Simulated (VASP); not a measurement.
These are PBE GGA with D3 dispersion (Becke-Johnson damping), VASP's PBE PAW potentials (set 64) (plane waves; VASP) values and carry that method's errors.

VASP input:

### INCAR
```
SYSTEM = TiS2 monolayer
PREC = Accurate
ENCUT = 400
EDIFF = 1E-6
NELM = 100
ALGO = Normal
LREAL = .FALSE.
LASPH = .TRUE.
ISMEAR = 1
SIGMA = 0.1
GGA = PE
IVDW = 12
LMAXMIX = 4
LWAVE = .FALSE.
LCHARG = .FALSE.
LDIPOL = .TRUE.
IDIPOL = 3
DIPOL = 0.5 0.5 0.5
LVHAR = .TRUE.
LORBIT = 11
ISIF = 2
ISYM = 0
EFIELD = -0.1
```

**KPOINTS_OPT**
```
k-points along high-symmetry lines
15
Line-mode
Reciprocal
  0.000000   0.000000   0.000000 ! GAMMA
  0.500000   0.000000   0.000000 ! M

  0.500000   0.000000   0.000000 ! M
  0.333333   0.333333   0.000000 ! K

  0.333333   0.333333   0.000000 ! K
  0.000000   0.000000   0.000000 ! GAMMA
```

File KPOINTS:
```
Automatic mesh
0
Gamma
18 18 1
0 0 0
```

File POSCAR:
```
TiS2 monolayer
3.3652950
  0.9999999222   0.0000000000   0.0000000000
 -0.4999999611   0.8660254251   0.0000000000
  0.0000000000   0.0000000000   5.7510980211
S Ti
2 1
Cartesian
  0.5000004611   0.2886748530   2.4488024839
 -0.0000005000   0.5773505721   3.3022955372
  0.0000000000   0.0000000000   2.8755490105
```

POTCAR, in this order: S Ti_sv (PBE.64 set). Program: vasp_std.

The run wrote:

### OUTCAR
```
 ion  position               nearest neighbor table
   1  0.667  0.333  0.426-   3 2.42   3 2.42   3 2.42
   2  0.333  0.667  0.574-   3 2.42   3 2.42   3 2.42
   3  0.000  0.000  0.500-   1 2.42   2 2.42   1 2.42   2 2.42   1 2.42   2 2.42
 Subroutine IBZKPT returns following result:
 Found    164 irreducible k-points:

 Following reciprocal coordinates:
            Coordinates               Weight
  0.000000  0.000000  0.000000      1.000000
  0.055556  0.000000  0.000000      2.000000
  0.000000  0.055556  0.000000      2.000000
 -0.055556  0.055556  0.000000      2.000000
  0.111111  0.000000  0.000000      2.000000
  0.000000  0.111111  0.000000      2.000000
 -0.111111  0.111111  0.000000      2.000000
  0.166667 -0.000000  0.000000      2.000000
  0.000000  0.166667  0.000000      2.000000
 -0.166667  0.166667  0.000000      2.000000
  0.222222 -0.000000  0.000000      2.000000
  0.000000  0.222222  0.000000      2.000000
 -0.222222  0.222222  0.000000      2.000000
  0.277778  0.000000  0.000000      2.000000
  0.000000  0.277778  0.000000      2.000000
 -0.277778  0.277778  0.000000      2.000000
  0.333333  0.000000  0.000000      2.000000
  0.000000  0.333333  0.000000      2.000000
 -0.333333  0.333333  0.000000      2.000000
  0.388889  0.000000  0.000000      2.000000
  0.000000  0.388889  0.000000      2.000000
 -0.388889  0.388889  0.000000      2.000000
  0.444444 -0.000000  0.000000      2.000000
  0.000000  0.444444  0.000000      2.000000
 -0.444444  0.444444  0.000000      2.000000
  0.500000 -0.000000  0.000000      1.000000
  0.000000  0.500000  0.000000      1.000000
  0.500000  0.500000  0.000000      1.000000
  0.055556  0.055556  0.000000      2.000000
 -0.055556  0.111111  0.000000      2.000000
 -0.111111  0.055556  0.000000      2.000000
...
```

File OSZICAR:
```
       N       E                     dE             d eps       ncg     rms          rms(c)
DAV:   1     0.160987524236E+03    0.16099E+03   -0.10471E+04  6536   0.101E+03
DAV:   2    -0.981325975773E+00   -0.16197E+03   -0.16008E+03  7000   0.274E+02
DAV:   3    -0.226824719411E+02   -0.21701E+02   -0.21395E+02  9216   0.911E+01
DAV:   4    -0.236410006810E+02   -0.95853E+00   -0.95818E+00  7352   0.182E+01
DAV:   5    -0.237045291331E+02   -0.63528E-01   -0.63528E-01  8360   0.375E+00    0.150E+01
DAV:   6    -0.209442963152E+02    0.27602E+01   -0.39566E+01  7272   0.524E+01    0.111E+01
DAV:   7    -0.202867615717E+02    0.65753E+00   -0.20806E+01  7440   0.336E+01    0.595E+00
DAV:   8    -0.200683877094E+02    0.21837E+00   -0.56267E+00  6552   0.188E+01    0.344E+00
DAV:   9    -0.199451162461E+02    0.12327E+00   -0.73347E-01  6632   0.690E+00    0.892E-01
DAV:  10    -0.199408846337E+02    0.42316E-02   -0.37096E-02  7128   0.145E+00    0.507E-01
DAV:  11    -0.199428536454E+02   -0.19690E-02   -0.14383E-02  6720   0.825E-01    0.471E-01
DAV:  12    -0.199387418841E+02    0.41118E-02   -0.21896E-02  7552   0.106E+00    0.870E-02
DAV:  13    -0.199387327385E+02    0.91456E-05   -0.89552E-04  6952   0.195E-01    0.337E-02
DAV:  14    -0.199387105896E+02    0.22149E-04   -0.19139E-04  6472   0.770E-02    0.208E-02
DAV:  15    -0.199388826464E+02   -0.17206E-03   -0.35296E-04  6512   0.860E-02    0.263E-02
DAV:  16    -0.199390344642E+02   -0.15182E-03   -0.62349E-05  6168   0.573E-02    0.147E-02
DAV:  17    -0.199391602737E+02   -0.12581E-03   -0.68988E-05  7384   0.521E-02    0.127E-02
DAV:  18    -0.199391859512E+02   -0.25677E-04   -0.27742E-05  6760   0.375E-02    0.378E-03
DAV:  19    -0.199392217456E+02   -0.35794E-04   -0.64538E-06  5488   0.123E-02    0.516E-03
DAV:  20    -0.199392317777E+02   -0.10032E-04   -0.14880E-06  4760   0.887E-03    0.230E-03
DAV:  21    -0.199392601331E+02   -0.28355E-04   -0.33648E-06  5008   0.694E-03    0.360E-03
DAV:  22    -0.199392636428E+02   -0.35096E-05   -0.33237E-07  3936   0.389E-03    0.191E-03
DAV:  23    -0.199392685234E+02   -0.48806E-05   -0.22451E-07  4120   0.198E-03    0.933E-04
DAV:  24    -0.199392695538E+02   -0.10304E-05   -0.71760E-08  2720   0.207E-03    0.381E-04
DAV:  25    -0.199392707049E+02   -0.11511E-05   -0.62160E-08  3616   0.154E-03    0.449E-04
DAV:  26    -0.199392710782E+02   -0.37328E-06   -0.17390E-08  3120   0.727E-04
   1 F= -.20774346E+02 E0= -.20774469E+02  d E =0.370023E-03
       N       E                     dE             ncg
```

### OUTCAR
```
------------------------ aborting loop because EDIFF is reached ----------------------------------------
 Edisp (eV)   -0.83507
  FORCE on cell =-STRESS in cart. coord.  units (eV):
  Direction    XX          YY          ZZ          XY          YZ          ZX
  --------------------------------------------------------------------------------------
  Total      -0.00417    -0.00419    -0.20394    -0.00001    -0.00002     0.00003
  in kB      -0.03524    -0.03539    -1.72136    -0.00010    -0.00016     0.00028
  external pressure =       -0.60 kB  Pullay stress =        0.00 kB
  volume of cell :      189.82
      direct lattice vectors                 reciprocal lattice vectors
     3.365294738  0.000000000  0.000000000     0.297150793  0.171560073  0.000000000
    -1.682647369  2.914431033  0.000000000     0.000000000  0.343120145  0.000000000
     0.000000000  0.000000000 19.354141415     0.000000000  0.000000000  0.051668528
  FREE ENERGIE OF THE ION-ELECTRON SYSTEM (eV)
  ---------------------------------------------------
  free  energy   TOTEN  =       -20.7743458363 eV

  energy  without entropy=      -20.7747158598  energy(sigma->0) =      -20.77446918

 total charge

# of ion       s       p       d       tot
------------------------------------------
    1        1.356   2.380   0.000   3.736
    2        1.357   2.377   0.000   3.734
    3        2.190   6.200   1.809  10.199
--------------------------------------------------
tot          4.903  10.957   1.809  17.669
```
(Selected blocks of OUTCAR.)

The cell holds a wide vacuum, so values per volume refer to the whole cell. The sign of EFIELD follows VASP, where electrons move along the field's direction.

The cell is a sheet with vacuum, built from a generated structure.
